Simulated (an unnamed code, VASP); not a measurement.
# NiWSeS3 (2H-WSSe under 1T-NiS2, AA'): VASP beside the unnamed code

Aim: how closely do two programs agree when they are given the same cell, functional and k mesh? Of the first pair: The structure shown is the start of the unnamed-code relaxation below; VASP solves that cell, so the two are compared at the walk's first step.

Program: the unnamed code. Level of theory: plane waves, with VASP 6.6.1 beside it; PBE with D3(BJ). Results are calculated unless marked as measured.

**1. The structure**

The cell holds 6 atoms: 1 Se, 1 W, 3 S and 1 Ni. Cell: a = 3.300 Å, b = 3.300 Å, c = 48.242 Å, α = 90.0°, β = 90.0°, γ = 120.0°. Vacuum lies along c.

Structure file:

```cif
data_structure
_symmetry_space_group_name_H-M 'P 1'
_symmetry_Int_Tables_number 1
_cell_length_a 3.3000
_cell_length_b 3.3000
_cell_length_c 48.2422
_cell_angle_alpha 90.000
_cell_angle_beta 90.000
_cell_angle_gamma 120.000
_cell_volume 454.97
loop_
_atom_site_label
_atom_site_type_symbol
_atom_site_fract_x
_atom_site_fract_y
_atom_site_fract_z
_atom_site_occupancy
Se1 Se 0.33333 0.66667 0.41043 1
W2 W 0.00000 0.00000 0.45004 1
S3 S 0.33333 0.66667 0.48515 1
S4 S 0.66667 0.33333 0.54734 1
S5 S 0.00000 0.00000 0.58957 1
Ni6 Ni 0.33333 0.66667 0.56845 1
```

**2. The unnamed code: relaxation, PBE with D3(BJ)**

The unnamed code runs on its default PAW (the set named soft_2) files.

The two programs are compared at the cell with which this relaxation starts, whose forces are those of its first step.

input.yaml

```yaml
crystal:
  lattice:
    - [3.3, 0.0, 0.0]
    - [-1.65, 2.8578838325, 0.0]
    - [0.0, 0.0, 48.2422255468]
  atoms:
    - { symbol: Se, position: [0.3333333333, 0.6666666667, 0.4104288261] }
    - { symbol: W, position: [0.0, 0.0, 0.450035621] }
    - { symbol: S, position: [0.3333333333, 0.6666666667, 0.4851520125] }
    - { symbol: S, position: [0.6666666667, 0.3333333333, 0.5473381982] }
    - { symbol: Ni, position: [0.3333333333, 0.6666666667, 0.5684546861] }
    - { symbol: S, position: [0.0, 0.0, 0.5895711739] }
  periodic: [true, true, false]
kpoints:
  mp_grid: { grid: [12, 12, 1] }
hamiltonian:
  xc: pbe
  dispersion: d3bj
scf:
  occupations: { method: fermi_dirac, width: 0.05 }
  convergence: { dr2_threshold: 1.0e-09 }
relax:
  f_tol: 0.004
  max_steps: 90
  cell: {}
output:
  write_potential: true
  write_density: true
  volumetric_format: npy
```

On the command line:

```
$ dft run input.yaml --threads 2 --pin off --max-ram 4096MiB --backend cpu --events-out ev --progress --plain --runs-dir out
```

Numbers of over 12 decimals in the logs are rounded to 6 here.

Log:

```text
Warning: relax.cell: scf.convergence.dr2_threshold = 1e-9 eV is looser than the 1.72645687333e-10 eV advised for a relaxation that steers and ends on the stress (1e-10 eV for each atom of the cell: 6, times the square of relax.cell.stress_2d_tol = 0.05 N/m over 18.6 Å (the atoms' height at the walk's start and 5 Å past either face), 2.682e-2 GPa, over a crystal's default 0.05). What an SCF threshold leaves in a stress goes as its square root, and in the free energy as the threshold itself, and one threshold admits the most on a small cell: [figures from the program's tests cut] Set scf.convergence.dr2_threshold to 1.72645687333e-10 eV or tighter. [rest of the remark cut]
Engine: dft, x86_64-unknown-linux-gnu
Pseudopotentials: kind: paw
Pseudopotential: Se, paw, valence charge 16, recommended cutoff 420 eV (normal), Se.paw
Pseudopotential: W, paw, valence charge 14, recommended cutoff 420 eV (normal), W.paw
Pseudopotential: S, paw, valence charge 6, recommended cutoff 420 eV (normal), S.paw
Pseudopotential: Ni, paw, valence charge 18, recommended cutoff 420 eV (normal), Ni.paw
Functional definition: PBE
  parameter kappa = 0.804
  parameter beta = 0.066725
  exchange = pbe_x(kappa = kappa, mu = beta*pi^2/3)
  correlation = pbe_c(beta = beta)
Crystal: 6 atoms, lattice volume = 454.973 Å³
Basis set: ecut = 420 eV, 9041 PW (Γ), exchange–correlation on 48×48×648 points (8 copies of the dense FFT grid, shifted against one another)
Bands: 40, of which v1, the nominal top of the filled ones, is band 33 counted from 1 (32 counted from 0)
Symmetry: 6 space group operations
Space group: P3m1 (ITA 156), of the structure as read, at distance tolerance 7.7e-5 Å
k-points: 19 of 144 (time reversal used)
Non-local potential: Se, projectors of the file, l = 0: 2, l = 1: 2, l = 2: 3, l = 3: 1
Non-local potential: W, projectors of the file, l = 0: 3, l = 1: 2, l = 2: 2, l = 3: 1
Non-local potential: S, projectors of the file, l = 0: 2, l = 1: 2, l = 2: 2
Non-local potential: Ni, projectors of the file, l = 0: 3, l = 1: 2, l = 2: 3, l = 3: 1
PAW form: soft (Blöchl's): semilocal exchange-correlation on the pseudo side does not see the compensation charge
PAW one-centre angular grid: Se, 590 points (default); XC on 64 Gauss nodes
PAW one-centre angular grid: W, 590 points (default); XC on 64 Gauss nodes
PAW one-centre angular grid: S, 110 points (default); XC on 64 Gauss nodes
PAW one-centre angular grid: Ni, 590 points (default); XC on 64 Gauss nodes
Initial density: superposition of atomic densities (neutral atoms: chi_scale 0, normalization atom), corrected by the library's trained network
Initial wavefunctions: pseudopotential atomic-orbital guess
Functional: x = pbe(κ = 0.804, μ = 0.219515), c = pbe(β = 0.066725)
SCF iter   1: F=—  HF=-24403.488527 eV  |F-HF|=—  |Δ(HF+E_count)|=         —  Δρ=3.60e-3  dr2=2.91e-1  ethr=1.77e-3  ⟨swp⟩=15.7  Hψ=5165  notcnv=0
preconditioner: auto → Resta (q_TF=auto, 1.978 Å⁻¹)  ε∞=3.0  [insulator: Δε(μ)=0.596 eV  Ē_g=7.697 eV  σ=0.050 eV  W_gap=0.99  n_scr=30 (ndim 8)  ℏωp=11.0 eV  f_vac=0.744  D(μ)=0.02/eV (n_scr^D=0)  ε∞_Penn≈3.0  vacuum switching on, ρ_ref=4.3e-3 e/Å³]
SCF iter   2: F=—  HF=-24403.544280 eV  |F-HF|=—  |Δ(HF+E_count)|=   5.58e-2  Δρ=8.63e-3  dr2=1.04e0  ethr=4.41e-4  ⟨swp⟩=4.9  Hψ=1795  notcnv=0  defer=5  recentre
preconditioner: auto → LDOS  [insulator: Δε(μ)=0.166 eV  Ē_g=7.946 eV  σ=0.050 eV  W_gap=0.65  n_scr=30 (ndim 8)  ℏωp=11.0 eV  f_vac=0.744  D(μ)=0.39/eV (n_scr^D=6)  ε∞_Penn≈2.9  β→1.0]
SCF iter   3: F=—  HF=-24403.479185 eV  |F-HF|=—  |Δ(HF+E_count)|=   6.51e-2  Δρ=2.58e-3  dr2=6.42e-2  ethr=4.41e-4  ⟨swp⟩=3.7  Hψ=1438  notcnv=0  defer=17
SCF iter   4: F=—  HF=-24403.479864 eV  |F-HF|=—  |Δ(HF+E_count)|=   6.79e-4  Δρ=9.48e-4  dr2=3.64e-2  ethr=9.73e-5  ⟨swp⟩=2.5  Hψ=1067  notcnv=0  defer=17
SCF iter   5: F=—  HF=-24403.478136 eV  |F-HF|=—  |Δ(HF+E_count)|=   1.73e-3  Δρ=2.28e-4  dr2=4.14e-4  ethr=5.51e-5  ⟨swp⟩=2.3  Hψ=991  notcnv=0  defer=16
SCF iter   6: F=—  HF=-24403.478323 eV  |F-HF|=—  |Δ(HF+E_count)|=   1.87e-4  Δρ=1.52e-4  dr2=1.40e-4  ethr=6.28e-7  ⟨swp⟩=3.4  Hψ=1782  notcnv=0  defer=13
SCF iter   7: F=—  HF=-24403.478365 eV  |F-HF|=—  |Δ(HF+E_count)|=   4.18e-5  Δρ=1.59e-4  dr2=1.16e-4  ethr=2.12e-7  ⟨swp⟩=2.9  Hψ=1552  notcnv=0  defer=13
[...]
SCF 6 converged in 10 iterations: F = -24404.495514 eV  dr2 = 7.21e-10
relax step   6: F+E_penalty+E_count = -24404.49551388 eV  Δ(F+E_penalty+E_count) = -2.570e-5 eV  max|allowed force component| = 7.201e-3 eV/Å  Δτ_max = 0.0075 Å  P = -0.018 N/m  Ω = 444.805 Å³  energy of the carried Pulay correction = +3.875e-4 eV  fix = [c, alpha, beta]  reactions: c -0.000 N/m  (10 SCF iters, accepted)
[...]
relax step   7: F+E_penalty+E_count = -24404.49551946 eV  Δ(F+E_penalty+E_count) = -5.581e-6 eV  max|allowed force component| = 3.595e-4 eV/Å  Δτ_max = 0.0018 Å  P = +0.001 N/m  Ω = 444.776 Å³  energy of the carried Pulay correction = +3.886e-4 eV  fix = [c, alpha, beta]  reactions: c +0.000 N/m  (10 SCF iters, accepted)
[...]
relax step   8: F+E_penalty+E_count = -24404.49515460 eV  Δ(F+E_penalty+E_count) = +3.649e-4 eV  max|allowed force component| = 3.418e-4 eV/Å  Δτ_max = 0.0000 Å  P = +0.001 N/m  Ω = 444.776 Å³  fix = [c, alpha, beta]  reactions: c +0.000 N/m  stress off target by 1.01e-3 N/m on what of the cell is left free  SCF on the basis re-selected at this cell (its energy is not comparable with the rows above)  (7 SCF iters)
basis re-selected at this cell: Δ(F+E_penalty+E_count) = +3.649e-4 eV, ΔP = -0.000 N/m vs the last step (what re-selecting the basis moved, of the pressure what is left beyond the Pulay correction that the steps carried, after the strain that the cell walked since its last selection, with what the two solves' SCF thresholds leave and, on support functions, any second-order correction that the steps lacked; it is no m [...]
SCF converged after 7 iterations
Free energy (F): -24404.495155 eV
Harris-Foulkes:  -24404.495155 eV  (|F-HF|=1.02e-8)
Internal energy: -24404.490327 eV  (E = F + TS)
E sigma→0 (E₀):  -24404.492741 eV
Entropy (-TS):   -0.004828 eV (-0.805 meV/atom)
Fermi energy:    -4.881883 eV
--- Per-component energies (eV) ---
  E_band       = -2007.728726
  E_kinetic    = 1172.503742
  E_local      = -367729.609696  (includes V_loc(G=0)·N_el)
  E_nonlocal   = 121.022269
  E_hartree    = 182788.043179
  E_xc         = -748.418914
  E_vxc        = -710.269204  (∫ρ·V_xc dr)
  E_paw        = -13899.626616  (= ΣΔE_a)
  E_vpaw       = -437.460724  (= ΣTr[D̂ρ^β])
  E_aug_tail   = -0.000118  (compensation charges beyond the density's cutoff)
  E_ewald      = 173893.639298
  E_disp       = -2.043471  (pairwise vdW)
  E_smearing   = -0.004828  (= −TS)
  E_closure    = -0.000000  (closes the sum)
  Σ components = -24404.495155   (vs F -24404.495155, Δ=0.00e0)
--- Forces (eV/Å), atoms counted from 1 ---
  atom   1  Se    -0.00000000     0.00000000    -0.00023364
  atom   2  W      0.00000000    -0.00000000     0.00034115
  atom   3  S      0.00000000     0.00000000     0.00001729
  atom   4  S     -0.00000000     0.00000000    -0.00015182
  atom   5  Ni    -0.00000000     0.00000000    -0.00018524
  atom   6  S      0.00000000     0.00000000     0.00020847
  max |Σ_I F_I| component: 3.80e-6 eV/Å
--- 2D stress c σ (N/m, compression-positive) ---
        0.001009       0.000000      -0.000000
        0.000000       0.001009      -0.000000
       -0.000000      -0.000000       0.000000
  P = ½ c Tr σ = 0.0010 N/m
--- Band table (eV; the first three rows and the last of 19) ---
  k-point 0: bands = [... 29 lower, -6.3011, -5.1136, -5.1136, -4.9285, -3.2486, -3.2486, -2.6879, -2.6879, ... 3 higher]
  k-point 1: bands = [... 29 lower, -6.2097, -5.4955, -5.1982, -4.9782, -3.6446, -3.3205, -2.8612, -2.6825, ... 3 higher]
  k-point 2: bands = [... 29 lower, -6.1584, -5.9477, -5.4705, -5.3623, -4.3655, -3.4524, -3.2961, -2.8486, ... 3 higher]
  k-point 18: bands = [... 29 lower, -7.5452, -6.7373, -6.7059, -5.5758, -4.5157, -4.4837, -3.9398, -2.3076, ... 3 higher]
  the weakly bound empty levels are not read free of the cell's end (no_gap_told)
--- Relaxed structure (7 steps of the walk, 7 accepted, 1 SCFs on fresh bases) ---
  F+E_penalty+E_count = -24404.49515460 eV   max|allowed force component| = 3.418e-4 eV/Å   (the final SCF, on the basis selected at the relaxed cell)
  cell:  # Å, volume = 444.7765 Å³
    - [3.262811, 0, 0]
    - [-1.631406, 2.825677, 0]
    - [0, 0, 48.2422255468]
  atoms:
    - { symbol: Se, position: [0.333333, 0.666667, 0.416474] }
    - { symbol: W, position: [-1.2335811382928852e-17, -3.0839528462168923e-17, 0.451786] }
    - { symbol: S, position: [0.333333, 0.666667, 0.483360] }
    - { symbol: S, position: [0.666667, 0.333333, 0.541551] }
    - { symbol: Ni, position: [0.333333, 0.666667, 0.566406] }
    - { symbol: S, position: [-1.2335811382928746e-17, -3.0839528462168553e-17, 0.591405] }
```

Elapsed: 6 min, on 2 threads of Intel Xeon at 2.50GHz (Skylake/Cascade Lake), shared host; peak memory 0.86 GiB.

Reading the cycles: dr2 is the Hartree energy of the density residual (eV), the measure of convergence; HF is the Harris–Foulkes estimate of the energy, which meets the free energy F at convergence.

**3. VASP: single point, PBE with D3(BJ), start cell, pair 1**

The same cell, functional, mesh and smearing now go to VASP, with its own data sets.

Lines of VASP's logs that name or quote its potential files are left out.

INCAR

```
SYSTEM = NiWSeS3
PREC = Accurate
ENCUT = 520
EDIFF = 1E-06
NELM = 120
ISMEAR = -1
SIGMA = 0.05
LREAL = .FALSE.
ALGO = Normal
GGA = PE
IVDW = 12
NBANDS = 26
LASPH = .TRUE.
LORBIT = 11
LWAVE = .FALSE.
LCHARG = .FALSE.
ISIF = 2
LDIPOL = .TRUE.
IDIPOL = 3
DIPOL = 0.5 0.5 0.509
LVHAR = .TRUE.
GGA_COMPAT = .FALSE.
EFERMI = MIDGAP
NELMDL = -8
KPAR = 2
```

POSCAR

```
NiWSeS3
1.0
    3.3000000000      0.0000000000      0.0000000000
   -1.6500000000      2.8578840000      0.0000000000
    0.0000000000      0.0000000000     48.2422260000
Se W S Ni
1 1 3 1
Direct
    0.3333333333      0.6666666667      0.4104288223
    0.0000000000      0.0000000000      0.4500356182
    0.3333333333      0.6666666667      0.4851520118
    0.6666666667      0.3333333333      0.5473381970
    0.0000000000      0.0000000000      0.5895711777
    0.3333333333      0.6666666667      0.5684546770
```

KPOINTS

```
Automatic mesh
0
Gamma
12 12 1
0 0 0
```

PAW data sets: Se, W, S and Ni (PBE family, release 64).

On the command line:

```
$ mpirun -np 2 vasp_std
```

Log:

```text
[banner, memory and clock lines left out]
running    2 mpi-ranks, on    1 nodes
 distrk:  each k-point on    1 cores,    2 groups
 distr:  one band on    1 cores,    1 groups

 POSCAR found type information on POSCAR SeW S Ni
 POSCAR found :  4 types and       6 ions
 LDA part: xc-table for (Slater+PW92), standard interpolation
 POSCAR, INCAR and KPOINTS ok, starting setup
 FFT: planning ... GRIDC
 FFT: planning ... GRID_SOFT
 FFT: planning ... GRID
 WAVECAR not read
 entering main loop
       N       E                     dE             d eps       ncg     rms          rms(c)
DAV:   1     0.318312717170E+03    0.31831E+03   -0.13552E+04  1012   0.114E+03
DAV:   2     0.112523456248E+02   -0.30706E+03   -0.29611E+03  1456   0.242E+02
DAV:   3    -0.387453990414E+02   -0.49998E+02   -0.49340E+02  1258   0.109E+02
DAV:   4    -0.404708367382E+02   -0.17254E+01   -0.17131E+01  1340   0.245E+01
DAV:   5    -0.405232873761E+02   -0.52451E-01   -0.52226E-01  1544   0.399E+00
DAV:   6    -0.405244789667E+02   -0.11916E-02   -0.11882E-02  1376   0.559E-01
DAV:   7    -0.405245236170E+02   -0.44650E-04   -0.44630E-04  1550   0.102E-01
DAV:   8    -0.405245255103E+02   -0.18934E-05   -0.18908E-05  1296   0.148E-02    0.284E+01
DAV:   9    -0.461052410168E+02   -0.55807E+01   -0.12272E+02  1280   0.159E+02    0.387E+01
DAV:  10    -0.372612279899E+02    0.88440E+01   -0.16740E+01  1212   0.707E+01    0.152E+01
DAV:  11    -0.375085332082E+02   -0.24731E+00   -0.22797E+01  1454   0.914E+01    0.128E+01
DAV:  12    -0.360410888744E+02    0.14674E+01   -0.73349E+00  1410   0.459E+01    0.314E+00
DAV:  13    -0.359999898168E+02    0.41099E-01   -0.82034E-01  1098   0.612E+00    0.249E+00
DAV:  14    -0.360043827165E+02   -0.43929E-02   -0.49300E-02  1100   0.133E+00    0.227E+00
[...]
DAV:  30    -0.359919891091E+02    0.20815E-04   -0.13927E-05  1372   0.248E-02    0.987E-02
DAV:  31    -0.359919788728E+02    0.10236E-04   -0.11201E-05  1412   0.330E-02    0.691E-02
DAV:  32    -0.359919745511E+02    0.43217E-05   -0.14368E-05  1482   0.416E-02    0.355E-02
DAV:  33    -0.359919777421E+02   -0.31909E-05   -0.54466E-06  1184   0.150E-02    0.194E-02
DAV:  34    -0.359919799833E+02   -0.22413E-05   -0.40615E-07   578   0.656E-03    0.206E-02
DAV:  35    -0.359919830907E+02   -0.31074E-05   -0.32748E-07   770   0.438E-03    0.176E-02
DAV:  36    -0.359919851438E+02   -0.20530E-05   -0.71843E-07   800   0.473E-03    0.113E-02
DAV:  37    -0.359919857319E+02   -0.58812E-06   -0.35299E-07   566   0.330E-03
   1 F= -.37936729E+02 E0= -.37936433E+02  d E =-.592689E-03
```

(Part 1 of 2 ends here.)

[Lines on the potential files, build, host, timing and source positions are cut from VASP's logs without a mark.]

[Logs are printed without paths, hosts, clocks, repeated set-up lines and the standing remarks that a program may print on its own settings, such as how far it seeks lower states.]

[Hosts, paths, dates, database ids (printed as entryN), source tags and the programs' standing remarks are cut or masked in the printed files.]

[VASP runs that did not converge can be left out without a line of their own.]
